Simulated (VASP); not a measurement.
VASP runs on IrRh3 (space group I4/mmm) share one base input (LDA (Ceperley-Alder, Perdew-Zunger), plane waves, VASP's LDA PAW potentials (set 64)) and change the settings named in each case.

KPOINTS:
```
Automatic mesh
0
Gamma
 10 10 10
0 0 0
```

File POSCAR:
```
IrRh3
1
   -1.9067800000     1.9067800000     3.8194850000
    1.9067800000    -1.9067800000     3.8194850000
    1.9067800000     1.9067800000    -3.8194850000
Ir Rh
1 3
Direct
  0.0000000000   0.0000000000   0.0000000000
  0.7500000000   0.2500000000   0.5000000000
  0.2500000000   0.7500000000   0.5000000000
  0.5000000000   0.5000000000   0.0000000000
```

### INCAR
```
# general
SYSTEM   =  IrRh3
PREC     =  Accurate
ENCUT    =  300   # plane-wave cut-off (eV)
LREAL    =  F   # projection in real space or not
LASPH    =  T

# electronic loop
EDIFF    =  1E-6
NELM     =  100
ALGO     =  Normal
LMAXMIX  =  6

# smearing
ISMEAR   =  0
SIGMA    =  0.136

# ions
ISIF     =  2   # forces and stress, cell fixed

# output
LWAVE    =  F
LCHARG   =  F
```

POTCAR, in this order: Ir Rh_pv (LDA.64 set). Program: vasp_std.

```csv
change,E(σ→0) (eV/atom),pressure (GPa),−TS (eV)
base run,-9.1060,-11.26,-0.0429
"GGA = PS, POTCAR Ir Rh_pv (PBE.64 set)",-8.5835,-6.27,-0.0431
"GGA_COMPAT = .FALSE., LNONCOLLINEAR = .TRUE., LSORBIT = .TRUE., MAGMOM = 0.0 0.0 0.0 0.0 0.0 0.0 0.0 0.0 0.0 0.0 0.0 0.0, program vasp_ncl",-9.3319,[?],[?]
KPOINTS 1×1×1 Γ-centred mesh,-9.0788,-1.95,-0.2254
```

Task: Fill in the missing entries.

Result: 
- GGA_COMPAT = .FALSE., LNONCOLLINEAR = .TRUE., LSORBIT = .TRUE., MAGMOM = 0.0 0.0 0.0 0.0 0.0 0.0 0.0 0.0 0.0 0.0 0.0 0.0, program vasp_ncl, pressure (GPa): -10.55
- GGA_COMPAT = .FALSE., LNONCOLLINEAR = .TRUE., LSORBIT = .TRUE., MAGMOM = 0.0 0.0 0.0 0.0 0.0 0.0 0.0 0.0 0.0 0.0 0.0 0.0, program vasp_ncl, −TS (eV): -0.0445

Energies of different potentials or functionals have different zeros.  Unless said otherwise, spin-orbit coupling is left out, though it shifts the bands of the heavy elements here. At 300 eV the pressure can carry a Pulay error.

Left out are runs that ran out of time, are held back, or changed the cell or the kind of run, fixed moments of cells without a moment, rows past the twelfth, gaps on odd meshes, pressures of charged cells and columns that move by less than the noise.

The structure comes from a computed database's IrRh3 entry; how it stands against other phases isn't given here. The cell was not relaxed at this level.
